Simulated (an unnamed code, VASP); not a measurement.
# Hf in two plane-wave programs

Aim: how closely do two programs agree when they are given the same cell, functional and k mesh? The cell is taken from a series of runs on this material, whose earlier steps may have relaxed, scaled, displaced or heated it; both programs get it as it stands.

Main program and level: unnamed code; plane waves, with VASP 6.6.1 beside it; PBE.

### 1. Set-up

Symmetry: P2_1/m, No. 11, monoclinic system. Conventional cell: a = 3.069 Å, b = 5.012 Å, c = 5.877 Å, α = 90.00°, β = 100.02°, γ = 90.00°. Hf has 9 Hf at 3.04 to 3.34 Å nearest. Nearest to Hf lie 9 Hf at 2.82 to 3.15 Å.

### 2. The unnamed code: single point, PBE, pair 1

The unnamed code runs on its PAW soft_1 files.

With cell and atoms fixed, the geometry can't cause a difference; cores, projectors, grids and the points listed under the comparison can.

input.yaml reads:

```yaml
crystal:
  lattice:
    - [-1.772003176, 1.772003176, 1.772003176]
    - [0.0, -3.544006352, 3.544006352]
    - [5.316009528, 1.772003176, 1.772003176]
  atoms:
    - { symbol: Hf, position: [0.0910998701, 0.0, -0.0194644902] }
    - { symbol: Hf, position: [0.6589001299, 0.5, 0.2694644902] }
    - { symbol: Hf, position: [0.4089001299, 0.0, 0.5194644902] }
    - { symbol: Hf, position: [0.3410998701, 0.5, 0.7305355098] }
kpoints:
  mp_grid: { grid: [14, 8, 8] }
hamiltonian:
  xc: pbe
  pseudopotentials: { kind: paw, paw: { folder: soft_1 } }
scf:
  occupations: { method: methfessel_paxton, width: 0.2 }
output:
  forces: true
  stress: true
  eigenvalues: true
  write_density: true
  write_potential: true
  elf: true
  volumetric_format: npy
```

Command:

```
> dft run input.yaml --threads 4 --pin off --max-ram 16384MiB --backend cpu --events-out ev --progress --plain --runs-dir out
```

Numbers of over 12 decimals in the logs are rounded to 6 here.

What it wrote:

```text
Engine: dft, aarch64-unknown-linux-gnu
Pseudopotentials: kind: paw
Pseudopotential: Hf, paw, valence charge 26, recommended cutoff 420 eV (normal), soft_1/Hf.paw
Functional definition: PBE
  parameter kappa = 0.804
  parameter beta = 0.066725
  exchange = pbe_x(kappa = kappa, mu = beta*pi^2/3)
  correlation = pbe_c(beta = beta)
Crystal: 4 atoms, lattice volume = 89.025 Å³
Basis set: ecut = 420 eV, 1739 PW (Γ), exchange–correlation on 48×72×80 points (8 copies of the dense FFT grid, shifted against one another)
Bands: 63, of which v1, the nominal top of the filled ones, is band 52 counted from 1 (51 counted from 0)
Symmetry: 4 space group operations
Space group: P21/m (ITA 11), of the structure as read, at distance tolerance 4.5e-5 Å
k-points: 290 of 896
Non-local potential: Hf, projectors of the file, l = 0: 3, l = 1: 2, l = 2: 2, l = 3: 3
PAW form: soft (Blöchl's): semilocal exchange-correlation on the pseudo side does not see the compensation charge
PAW one-centre angular grid: Hf, 590 points (default); XC on 64 Gauss nodes
Initial density: superposition of atomic densities (chi_scale 0.1, normalization cell)
Initial wavefunctions: pseudopotential atomic-orbital guess
Functional: x = pbe(κ = 0.804, μ = 0.219515), c = pbe(β = 0.066725)
SCF iter   1: F=—  HF=-62888.851603 eV  |F-HF|=—  |Δ(HF+E_count)|=         —  Δρ=3.83e-2  dr2=3.31e0  ethr=3.10e-3  ⟨swp⟩=5.1  Hψ=53981  notcnv=0
preconditioner: auto → Kerker (q_TF=auto, 2.800 Å⁻¹)  [metal: Δε(μ)=0.003 eV  Ē_g=16.665 eV  σ=0.200 eV  W_gap=0.01  n_scr=36 (ndim 8)  ℏωp=38.6 eV  f_vac=0.000  D(μ)=5.16/eV (n_scr^D=44)]
SCF iter   2: F=—  HF=-62888.407956 eV  |F-HF|=—  |Δ(HF+E_count)|=   4.44e-1  S|Δr|=    0.00e0  Δρ=2.31e-2  dr2=9.95e-1  ethr=3.10e-3  ⟨swp⟩=2.0  Hψ=22939  notcnv=0  defer=924
SCF iter   3: F=—  HF=-62888.262582 eV  |F-HF|=—  |Δ(HF+E_count)|=   1.45e-1  S|Δr|=    0.00e0  Δρ=9.60e-3  dr2=1.17e-1  ethr=9.56e-4  ⟨swp⟩=2.0  Hψ=26002  notcnv=0  defer=924
SCF iter   4: F=—  HF=-62888.159273 eV  |F-HF|=—  |Δ(HF+E_count)|=   1.03e-1  S|Δr|=    0.00e0  Δρ=4.75e-3  dr2=2.06e-2  ethr=1.13e-4  ⟨swp⟩=2.0  Hψ=32575  notcnv=0  defer=924
SCF iter   5: F=—  HF=-62888.160393 eV  |F-HF|=—  |Δ(HF+E_count)|=   1.12e-3  S|Δr|=    0.00e0  Δρ=1.13e-3  dr2=2.13e-3  ethr=1.98e-5  ⟨swp⟩=2.0  Hψ=28136  notcnv=0  defer=924
SCF iter   6: F=—  HF=-62888.160335 eV  |F-HF|=—  |Δ(HF+E_count)|=   5.80e-5  S|Δr|=    0.00e0  Δρ=3.97e-4  dr2=2.70e-4  ethr=2.05e-6  ⟨swp⟩=2.0  Hψ=27883  notcnv=0  defer=924
SCF iter   7: F=—  HF=-62888.160063 eV  |F-HF|=—  |Δ(HF+E_count)|=   2.72e-4  S|Δr|=    0.00e0  Δρ=2.52e-4  dr2=5.14e-5  ethr=2.60e-7  ⟨swp⟩=2.2  Hψ=32231  notcnv=0  defer=924
SCF iter   8: F=—  HF=-62888.160040 eV  |F-HF|=—  |Δ(HF+E_count)|=   2.30e-5  S|Δr|=    0.00e0  Δρ=7.16e-5  dr2=5.28e-6  ethr=4.94e-8  ⟨swp⟩=2.1  Hψ=33436  notcnv=0  defer=924
SCF iter   9: F=—  HF=-62888.160040 eV  |F-HF|=—  |Δ(HF+E_count)|=   2.83e-7  S|Δr|=    0.00e0  Δρ=2.12e-5  dr2=4.85e-7  ethr=5.07e-9  ⟨swp⟩=2.2  Hψ=26223  notcnv=0  defer=924
SCF iter  10: F=-62888.160040 eV  HF=-62888.160040 eV  |F-HF|=4.36e-8  |Δ(HF+E_count)|=   1.52e-7  S|Δr|=    0.00e0  Δρ=6.11e-6  dr2=4.45e-8  ethr=9.62e-11  ⟨swp⟩=19.2  Hψ=195709  notcnv=0
SCF 1 converged in 10 iterations: F = -62888.160040 eV  dr2 = 4.45e-8
  Residual-converged pass: ⟨swp⟩=1.0  Hψ=19437  notcnv=0  max |occ|·‖R‖ = 7.1e-9 eV (tolerance 1.0e-8 eV)  dr2=4.45e-8  dr2_onsite=8.03e-8  max |Δocc| = 8.6e-11
  greatest PAW one-centre occupation: 0.999 electrons in one spin orbital (limit 2), on the Hf atom at site 1 (counted from 0), in its partial waves of l = 0
SCF converged after 10 iterations
Stability not checked: this state was not tested for a lower state beside it, because cold or Methfessel-Paxton smearing, or corrected tetrahedra, fill the levels in a way that the test cannot read (fill_not_monotonic; see scf.lower_state_search)
Free energy (F): -62888.160040 eV
Harris-Foulkes:  -62888.160040 eV  (|F-HF|=4.36e-8)
Internal energy: -62888.156676 eV  (E = F + TS)
E sigma→0 (E₀):  -62888.159199 eV
Entropy (-TS):   -0.003364 eV (-0.841 meV/atom)
Fermi energy:    17.992438 eV
--- Per-component energies (eV) ---
  E_band       = -25.611931
  E_kinetic    = 1640.851323
  E_local      = -25451.551481  (includes V_loc(G=0)·N_el)
  E_nonlocal   = 230.081368
  E_hartree    = 12403.507882
  E_xc         = -1067.790349
  E_vxc        = -1021.208493  (∫ρ·V_xc dr)
  E_paw        = -30784.976172  (= ΣΔE_a)
  E_vpaw       = -230.795512  (= ΣTr[D̂ρ^β])
  E_aug_tail   = 0.000325  (compensation charges beyond the density's cutoff)
  E_ewald      = -19858.279571
  E_smearing   = -0.003364  (= −TS)
  E_closure    = -0.000000  (closes the sum)
  Σ components = -62888.160040   (vs F -62888.160040, Δ=0.00e0)
--- Forces (eV/Å), atoms counted from 1 ---
  atom   1  Hf     0.83384982    -0.25954247    -0.25954247
  atom   2  Hf    -0.83384982     0.25954247     0.25954247
  atom   3  Hf    -0.17843599    -0.25868555    -0.25868555
  atom   4  Hf     0.17843599     0.25868555     0.25868555
  max |Σ_I F_I| component: 2.78e-17 eV/Å
--- Stress (GPa, compression-positive) ---
        3.868384      -1.782044      -1.782044
       -1.782045       1.352737      -2.018316
       -1.782045      -2.018316       1.352737
  P = ⅓ Tr σ = 2.1913 GPa (21.913 kbar)
--- Band table (eV; the first three rows and the last of 290) ---
  k-point 0: bands = [... 48 lower, 17.1513, 17.2089, 17.5587, 17.8198, 18.2699, 18.8873, 19.0263, 19.9881, ... 7 higher]
  k-point 1: bands = [... 48 lower, 17.1377, 17.3541, 17.5557, 17.9187, 18.1434, 18.8290, 18.8968, 19.8822, ... 7 higher]
  k-point 2: bands = [... 48 lower, 17.2319, 17.5672, 17.6401, 17.7823, 18.0832, 18.5755, 18.7437, 19.6085, ... 7 higher]
  k-point 289: bands = [... 48 lower, 16.4821, 16.4821, 17.5377, 17.5377, 18.3423, 18.3423, 19.5579, 19.5579, ... 7 higher]
```

It took 30 s on 4 threads of Arm Neoverse V2, shared host; peak memory 1.2 GiB.

The run ends at a pressure of 2.19 GPa, with forces up to 0.91 eV/Å.

### 3. VASP: single point, PBE, pair 1

The same cell, functional, mesh and smearing now go to VASP, with its own data sets.

Lines of VASP's logs that name or quote its potential files are left out.

INCAR reads:

```
SYSTEM = Hf
PREC = Accurate
ENCUT = 500
EDIFF = 1E-06
NELM = 120
ISMEAR = 1
SIGMA = 0.2
LREAL = .FALSE.
ALGO = Normal
GGA = PE
NBANDS = 26
LASPH = .TRUE.
LORBIT = 11
LWAVE = .FALSE.
LCHARG = .FALSE.
ISIF = 2
GGA_COMPAT = .FALSE.
KPAR = 2
```

POSCAR reads:

```
Hf
1.0
   -1.7720031760      1.7720031760      1.7720031760
    0.0000000000     -3.5440063520      3.5440063520
    5.3160095280      1.7720031760      1.7720031760
Hf
4
Direct
    0.0910998701      0.0000000000      0.9805355098
    0.6589001299      0.5000000000      0.2694644902
    0.4089001299      0.0000000000      0.5194644902
    0.3410998701      0.5000000000      0.7305355098
```

KPOINTS reads:

```
Automatic mesh
0
Gamma
14 8 8
0 0 0
```

The projector-augmented-wave data sets are Hf_pv (PBE family, release 64).

Command:

```
> mpirun -np 2 vasp_std
```

What it wrote:

```text
[banner, memory and clock lines left out]
running    2 mpi-ranks, on    1 nodes
 distrk:  each k-point on    1 cores,    2 groups
 distr:  one band on    1 cores,    1 groups

 POSCAR found type information on POSCAR Hf
 POSCAR found :  1 types and       4 ions
 LDA part: xc-table for (Slater+PW92), standard interpolation
 POSCAR, INCAR and KPOINTS ok, starting setup
 FFT: planning ... GRIDC
 FFT: planning ... GRID_SOFT
 FFT: planning ... GRID
 WAVECAR not read
 entering main loop
       N       E                     dE             d eps       ncg     rms          rms(c)
DAV:   1     0.146350819536E+03    0.14635E+03   -0.21853E+04 15152   0.142E+03
DAV:   2    -0.320110040584E+02   -0.17836E+03   -0.17497E+03 17820   0.338E+02
DAV:   3    -0.403878683102E+02   -0.83769E+01   -0.81203E+01 20430   0.444E+01
DAV:   4    -0.405908584727E+02   -0.20299E+00   -0.20065E+00 18556   0.682E+00
DAV:   5    -0.405944045387E+02   -0.35461E-02   -0.35384E-02 19860   0.811E-01    0.903E+01
DAV:   6    -0.394663523948E+02    0.11281E+01   -0.39376E+00 18442   0.104E+01    0.512E+01
DAV:   7    -0.397528432317E+02   -0.28649E+00   -0.96401E+00 19154   0.124E+01    0.143E+01
DAV:   8    -0.390350409576E+02    0.71780E+00   -0.53627E+00 19322   0.768E+00    0.380E+00
DAV:   9    -0.390355220098E+02   -0.48105E-03   -0.20482E-01 17940   0.247E+00    0.132E+00
DAV:  10    -0.390333022106E+02    0.22198E-02   -0.16366E-02 18684   0.666E-01    0.781E-01
DAV:  11    -0.390328927538E+02    0.40946E-03   -0.31030E-03 16990   0.329E-01    0.321E-01
DAV:  12    -0.390328806279E+02    0.12126E-04   -0.38897E-04 18370   0.996E-02    0.162E-01
DAV:  13    -0.390328763001E+02    0.43278E-05   -0.39700E-05 18534   0.401E-02    0.359E-02
DAV:  14    -0.390328777130E+02   -0.14129E-05   -0.74674E-06 16942   0.180E-02    0.161E-02
DAV:  15    -0.390328773345E+02    0.37851E-06   -0.48089E-07  8688   0.435E-03
   1 F= -.39032877E+02 E0= -.39031738E+02  d E =-.341877E-02
```

Parts of OUTCAR (step 3):

```text
ion  position               nearest neighbor table
   1  0.091  0.000  0.981-   3 3.04   4 3.07   4 3.07   3 3.12   3 3.15   2 3.34   2 3.34   2 3.42
                             2 3.42   4 3.54   4 3.54
   2  0.659  0.500  0.269-   4 3.04   3 3.07   3 3.07   4 3.12   4 3.15   1 3.34   1 3.34   1 3.42
                             1 3.42   3 3.54   3 3.54
   3  0.409  0.000  0.519-   4 2.82   4 2.82   1 3.04   2 3.07   2 3.07   1 3.12   1 3.15   2 3.54
                             2 3.54   4 3.84   4 3.84
   4  0.341  0.500  0.731-   3 2.82   3 2.82   2 3.04   1 3.07   1 3.07   2 3.12   2 3.15   1 3.54
                             1 3.54   3 3.84   3 3.84

  LATTYP: Found a simple monoclinic cell.
 ALAT       =     3.0691995320
 B/A-ratio  =     1.6329931619
 C/A-ratio  =     1.9148542155
 COS(beta)  =    -0.1740776560

 Subroutine GETGRP returns: Found  4 space group operations
 (whereof  2 operations were pure point group operations)

The static configuration has the point symmetry C_1h.
 The point group associated with its full space group is C_2h.

 Found    290 irreducible k-points:

   k-points           NKPTS =    290   k-points in BZ     NKDIM =    290   number of bands    NBANDS=     26

   dimension x,y,z NGX =    24 NGY =   40 NGZ =   48
   dimension x,y,z NGXF=    48 NGYF=   80 NGZF=   96

   ENCUT  =  500.0 eV  36.75 Ry    6.06 a.u.   5.60  9.14 10.72*2*pi/ulx,y,z

   NELECT =      40.0000    total number of electrons

 k-points in reciprocal lattice and weights: Automatic mesh
   0.00000000  0.00000000  0.00000000       0.001
   0.07142857  0.00000000 -0.00000000       0.002
   0.14285714  0.00000000  0.00000000       0.002
   0.21428571  0.00000000  0.00000000       0.002
   0.28571429  0.00000000  0.00000000       0.002
   0.35714286  0.00000000  0.00000000       0.002
   0.42857143  0.00000000  0.00000000       0.002
   0.50000000  0.00000000  0.00000000       0.001
   0.00000000  0.12500000  0.00000000       0.002
[...]
0.42857143  0.50000000  0.50000000       0.002
   0.50000000  0.50000000  0.50000000       0.001

 average (electrostatic) potential at core
       1 -37.4976       2 -37.4976       3 -37.1212       4 -37.1212

 E-fermi :   4.6830

 k-point     1 :       0.0000    0.0000    0.0000
  band No.  band energies     occupation
    ...
     16       2.1676      2.00000
     17       3.8437      2.00000
     18       3.9021      2.00000
     19       4.2549      2.00989
     20       4.5131      2.00333
     21       4.9675     -0.06185
     22       5.5859     -0.00000
     23       5.7225     -0.00000
     24       6.6897     -0.00000
     25       6.7027     -0.00000
    ...

 k-point     2 :       0.0714    0.0000   -0.0000
  band No.  band energies     occupation
    ...
     16       2.3584      2.00000
     17       3.8236      2.00000
     18       3.8767      2.00000
     19       4.2001      2.00336
     20       4.5635      1.83798
     21       5.0788     -0.01710
     22       5.4388     -0.00000
     23       5.6621     -0.00000
     24       6.6264     -0.00000
     25       6.6583     -0.00000
    ...

 k-point     3 :       0.1429    0.0000    0.0000
  band No.  band energies     occupation
    ...
     16       2.7931      2.00000
     17       3.7605      2.00000
     18       3.7666      2.00000
     19       4.0416      2.00006
     20       4.6998      0.85839
     21       4.8662     -0.02807
     22       5.4609     -0.00000
     23       5.7296     -0.00000
     24       6.4403     -0.00000
     25       6.6643     -0.00000
    ...

  Total        1.9138677      0.5316154      0.5316154     -0.9960251     -1.0961991     -0.9960255
  in kB       34.4436392      9.5674157      9.5674157    -17.9253405    -19.7281579    -17.9253461
  external PRESSURE =      17.8594902 kB  Pullay stress =       0.0000000 kB

  energy-cutoff  :      500.00
  volume of cell :       89.03
      direct lattice vectors                 reciprocal lattice vectors
    -1.772003176  1.772003176  1.772003176    -0.141083269  0.211624903  0.211624903
     0.000000000 -3.544006352  3.544006352     0.000000000 -0.141083269  0.141083269
     5.316009528  1.772003176  1.772003176     0.141083269  0.070541634  0.070541634

 POSITION                                       TOTAL-FORCE (eV/Angst)
 -----------------------------------------------------------------------------------
      5.05111      1.89894      1.89894         0.813683     -0.264858     -0.264858
      0.26490     -0.12694      3.41707        -0.813683      0.264858      0.264858
      2.03691      1.64507      1.64507        -0.153057     -0.254729     -0.254729
      3.27910      0.12694      3.67094         0.153057      0.254729      0.254729
 -----------------------------------------------------------------------------------
    total drift:                               -0.000000      0.000000      0.000000

  FREE ENERGIE OF THE ION-ELECTRON SYSTEM (eV)
  ---------------------------------------------------
  free  energy   TOTEN  =       -39.0328773345 eV

  energy  without entropy=      -39.0294585679  energy(sigma->0) =      -39.03173775

 total charge
# of ion       s       p       d       tot
------------------------------------------
    1        0.386   6.380   1.524   8.291
    2        0.386   6.380   1.524   8.291
    3        0.406   6.361   1.698   8.465
    4        0.406   6.361   1.698   8.465
--------------------------------------------------
tot          1.585  25.482   6.444  33.511

[... 3 further parts left out ...]
```

The run ends at a pressure of 1.79 GPa, with forces up to 0.90 eV/Å.

### 4. Comparison

Known differences besides the potentials themselves: the data sets hold 104 valence electrons in the unnamed code (on its PAW soft_1 files) and 40 in VASP; the cutoff is 420 eV in the unnamed code and 500 eV in VASP. Total energies have different zeros and are not compared.

The two programs side by side:

```
      quantity  unnamed  VASP  difference
pressure (GPa)    2.19  1.79       +0.41
```

Forces (eV/Å; atoms numbered as in POSCAR):

```
atom         unnamed x, y, z            VASP x, y, z
 Hf1   0.834, -0.260, -0.260   0.814, -0.265, -0.265
 Hf2    -0.834, 0.260, 0.260    -0.814, 0.265, 0.265
 Hf3  -0.178, -0.259, -0.259  -0.153, -0.255, -0.255
 Hf4     0.178, 0.259, 0.259     0.153, 0.255, 0.255
```

The forces differ by 14 meV/Å r.m.s., which is 3.5 % of the r.m.s. force of 0.399 eV/Å (both taken over all components).

### 5. Other set-ups

Further runs change the set-up of one program: the unnamed code's method, potentials or start, or VASP's data sets, cutoff or form of LDA. The table gives the unnamed code less VASP for each quantity, since a change that brings one quantity closer may part another.

```
                                                 run  r.m.s. force difference (meV/Å)  pressure (GPa)
                                            as above                               14            0.41
VASP with the data sets Hf_sv and a cutoff of 600 eV                               12            0.38
```

[end of part 1 of 2]

[Lines on the potential files, build, host, timing and source positions are cut from VASP's logs without a mark.]

[Logs are printed without paths, hosts, clocks, repeated set-up lines and the standing remarks that a program may print on its own settings, such as how far it seeks lower states.]

[Hosts, paths, dates, database ids (printed as entryN), source tags and the programs' standing remarks are cut or masked in the printed files.]

[VASP runs that did not converge can be left out without a line of their own.]
